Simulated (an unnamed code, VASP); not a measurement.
# Rb (linear Rb chain) in two plane-wave programs, part 2 of 2

One calculation is typed for both programs; each brings its own data sets. How far apart do they land? The structure shown is the end of the unnamed-code relaxation below.

VASP 6.6.1 and the unnamed code.

So far: Starting point; the unnamed code: relaxation, LDA; VASP: single point, LDA; Differences; the unnamed code: relaxation, PBE.

## 6. VASP: single point, PBE

Level of this step: PBE, zero-moment start; plane waves and PAW (Rb_sv) (VASP).

The same cell, functional, mesh and smearing now go to VASP, with its own data sets.

INCAR

```
SYSTEM = Rb
PREC = Accurate
ENCUT = 500
EDIFF = 1E-06
NELM = 200
ISMEAR = -1
SIGMA = 0.05
LREAL = .FALSE.
ALGO = Normal
GGA = PE
NBANDS = 11
ISPIN = 2
MAGMOM = 0
LORBIT = 11
LWAVE = .FALSE.
LCHARG = .FALSE.
ISIF = 2
LASPH = .TRUE.
GGA_COMPAT = .FALSE.
KPAR = 2
```

POSCAR

```
Rb
1.0
   12.0000000000      0.0000000000      0.0000000000
    0.0000000000     12.0000000000      0.0000000000
    0.0000000000      0.0000000000      4.4437904547
Rb
1
Direct
    0.5000000000      0.5000000000      0.0000000000
```

KPOINTS

```
Automatic mesh
0
Gamma
1 1 20
0 0 0
```

The projector-augmented-wave data sets are Rb_sv (PBE family, release 64).

Started as:

```bash
$ mpirun -np 2 vasp_std
```

Numbers of over 12 decimals in the logs are rounded to 6 here.

The log of the run:

```text
[banner, memory and clock lines left out]
running    2 mpi-ranks, on    1 nodes
[...]
LDA part: xc-table for (Slater+PW92), standard interpolation
 POSCAR, INCAR and KPOINTS ok, starting setup
[...]
entering main loop
       N       E                     dE             d eps       ncg     rms          rms(c)
DAV:   1     0.543270899811E+02    0.54327E+02   -0.25420E+03   604   0.414E+02
DAV:   2     0.634793962545E+01   -0.47979E+02   -0.47074E+02   594   0.937E+01
DAV:   3    -0.797890096468E-01   -0.64277E+01   -0.64188E+01   724   0.379E+01
DAV:   4    -0.523808082910E+00   -0.44402E+00   -0.44300E+00   806   0.785E+00
[...]
DAV:  20    -0.530129672635E+00    0.52199E-05   -0.46943E-05   484   0.271E-02    0.112E-04
DAV:  21    -0.530126457909E+00    0.32147E-05   -0.14301E-05   484   0.146E-02    0.726E-05
DAV:  22    -0.530126192714E+00    0.26519E-06   -0.29545E-06   490   0.707E-03
   1 F= -.53012619E+00 E0= -.52613250E+00  d E =-.798739E-02  mag=    -0.0000
```

OUTCAR, selected parts (step 6):

```text
  Total       -0.0519139     -0.0519139      0.1104712      0.0000000      0.0000000      0.0000000
  in kB       -0.1299805     -0.1299805      0.2765946      0.0000000      0.0000000      0.0000000
  external PRESSURE =       0.0055445 kB  Pullay stress =       0.0000000 kB

  FREE ENERGIE OF THE ION-ELECTRON SYSTEM (eV)
  ---------------------------------------------------
  free  energy   TOTEN  =        -0.5301261927 eV

  energy  without entropy=       -0.5221387994  energy(sigma->0) =       -0.52613250

 magnetization (x)
# of ion       s       p       d       tot
------------------------------------------
    1        0.000   0.000  -0.000   0.000

[... 2 parts as in an earlier step ...]

[... 2 further parts left out ...]
[key lines of the parts left out:]
E-fermi :  -1.9555
```

## 7. Side by side

What differs besides the data sets and the points named for the pairs above, as far as they apply: the cutoff is 630 eV in the unnamed code and 500 eV in VASP. Total energies have different zeros and are not compared.

The two programs side by side:

| quantity | unnamed code | VASP | difference |
| --- | --- | --- | --- |
| pressure (GPa) | 0.00 | 0.00 | 0.00 |

## 8. The unnamed code: relaxation, PBEsol

This run makes the geometry at which the two programs are then compared. The cell compared in this pair holds 641.50 Å³, against 639.91 Å³ for the pair before.

The structure compared here is the end of the unnamed-code relaxation.

input.yaml

```yaml
crystal:
  lattice:
    - [12.0, 0.0, 0.0]
    - [0.0, 12.0, 0.0]
    - [0.0, 0.0, 4.092]
  atoms:
    - { symbol: Rb, position: [0.5, 0.5, 0.0], spin: 0.5 }
magnetization:
  spin_polarized: true
kpoints:
  mp_grid: { grid: [1, 1, 20] }
scf:
  occupations: { method: fermi_dirac, width: 0.05 }
hamiltonian:
  xc: pbesol
relax:
  cell: { fix: [a, b, alpha, beta, gamma] }
  max_steps: 60
```

Started as:

```bash
$ dft run input.yaml --threads 8 --pin off --max-ram 16384MiB --backend cpu --events-out ev --progress --plain --runs-dir out
```

The log of the run:

```text
[...]
Crystal: 1 atoms, lattice volume = 589.248 Å³
Basis set: ecut = 420 eV, 11477 PW (Γ), exchange–correlation on 162×162×60 points (8 copies of the dense FFT grid, shifted against one another)
Bands: 9, of which v1, the nominal top of the filled ones, is band 5 counted from 1 (4 counted from 0)
Symmetry: 16 space group operations
[...]
-0.011591       0.000000       0.000000
        0.000000      -0.011591       0.000000
        0.000000       0.000000       0.001351
  P = ⅓ Tr σ = -0.0073 GPa (-0.073 kbar)
--- Relaxed structure (5 steps of the walk, 5 accepted, 1 SCFs on fresh bases) ---
[...]
cell:  # Å, volume = 641.4951 Å³
    - [12.0, 0.0, 0.0]
    - [0.0, 12.0, 0.0]
    - [0.0, 0.0, 4.454827]
  atoms:
    - { symbol: Rb, position: [0.5, 0.5, 0.0] }
[key lines of the parts left out:]
SCF converged after 6 iterations
Magnetization: -0.0000 μB (4.5000 up, 4.5000 down)
Free energy (F): -3216.532221 eV
Fermi energy:    -1.689133 eV
```

Wall time 7.4 s (8 threads of Arm Neoverse V2, shared host); peak memory 0.83 GiB.

## 9. VASP: single point, PBEsol

The same cell, functional, mesh and smearing now go to VASP, with its own data sets.

INCAR: that of step 6 with these lines changed.

```diff
@@ -9,6 +9,6 @@
 ALGO = Normal
-GGA = PE
+GGA = PS
 NBANDS = 11
 ISPIN = 2
-MAGMOM = 0
+MAGMOM = -0
 LORBIT = 11
```

POSCAR: that of step 6 with these lines changed.

```diff
@@ -4,3 +4,3 @@
     0.0000000000     12.0000000000      0.0000000000
-    0.0000000000      0.0000000000      4.4437904547
+    0.0000000000      0.0000000000      4.4548267598
 Rb
```

KPOINTS is that of step 6.

Started as:

```bash
$ mpirun -np 2 vasp_std
```

The log of the run:

```text
[banner, memory and clock lines left out]
running    2 mpi-ranks, on    1 nodes
[...]
|                                                                             |
|               ----> ADVICE to this user running VASP <----                  |
|                                                                             |
|     You enforced a specific xc type in the INCAR file but a different       |
|     [... a line on the potential file left out ...]
|     I HOPE YOU KNOW WHAT YOU ARE DOING!                                     |
|                                                                             |

 LDA part: xc-table for (Slater+PW92), standard interpolation
 POSCAR, INCAR and KPOINTS ok, starting setup
[...]
entering main loop
       N       E                     dE             d eps       ncg     rms          rms(c)
DAV:   1     0.462814775315E+02    0.46281E+02   -0.25765E+03   636   0.406E+02
DAV:   2     0.523805166951E+01   -0.41043E+02   -0.40289E+02   589   0.901E+01
DAV:   3    -0.246163477655E+00   -0.54842E+01   -0.54749E+01   816   0.335E+01
DAV:   4    -0.559323313727E+00   -0.31316E+00   -0.31175E+00   733   0.626E+00
[...]
DAV:  17    -0.564457538906E+00   -0.25536E-04   -0.18930E-05   496   0.109E-02    0.100E-03
DAV:  18    -0.564462678595E+00   -0.51397E-05   -0.58578E-06   541   0.607E-03    0.404E-04
DAV:  19    -0.564463311911E+00   -0.63332E-06   -0.72366E-07   544   0.274E-03
   1 F= -.56446331E+00 E0= -.56046846E+00  d E =-.798971E-02  mag=    -0.0000
```

Hardware: 2 MPI ranks of Intel Xeon Platinum 8175M at 2.50GHz (Skylake/Cascade Lake), shared host.

From OUTCAR (step 9):

```text
  Total       -0.0487409     -0.0487409      0.0042711      0.0000000     -0.0000000      0.0000000
  in kB       -0.1217337     -0.1217337      0.0106674      0.0000000     -0.0000000      0.0000000
  external PRESSURE =      -0.0776000 kB  Pullay stress =       0.0000000 kB

  FREE ENERGIE OF THE ION-ELECTRON SYSTEM (eV)
  ---------------------------------------------------
  free  energy   TOTEN  =        -0.5644633119 eV

  energy  without entropy=       -0.5564736009  energy(sigma->0) =       -0.56046846

 magnetization (x)
# of ion       s       p       d       tot
------------------------------------------
    1       -0.000   0.000  -0.000  -0.000

[... 2 parts as in an earlier step ...]

[... 2 further parts left out ...]
[key lines of the parts left out:]
E-fermi :  -1.9630
```

## 10. Differences

What differs besides the data sets and the points named for the pairs above, as far as they apply: the unnamed code makes its cores anew for this functional, VASP keeps those of its PBE data sets. Total energies have different zeros and are not compared.

Both answers:

```
      quantity  unnamed  VASP  difference
pressure (GPa)   -0.01  -0.01        0.00
```

## 11. What came out

- difference in pressure (single point, LDA): 5.3e-4 GPa
- difference in pressure (single point, PBE): 6.2e-4 GPa
- difference in pressure (single point, PBEsol): 4.8e-4 GPa

The difference in pressure is 6.2e-4 GPa (single point, PBE), within the 1 GPa picked in this series as the mark of a large difference. 1 further pair of this series is not shown here. Such differences can come from data sets, numerical settings and the points named under the comparisons, not from the functional's error against experiment.

[Lines on the potential files, build, host, timing and source positions are cut from VASP's logs without a mark.]

[Logs are printed without paths, hosts, clocks, repeated set-up lines and the standing remarks that a program may print on its own settings, such as how far it seeks lower states.]

[Hosts, paths, dates, database ids (printed as entryN), source tags and the programs' standing remarks are cut or masked in the printed files.]

[VASP runs that did not converge can be left out without a line of their own.]
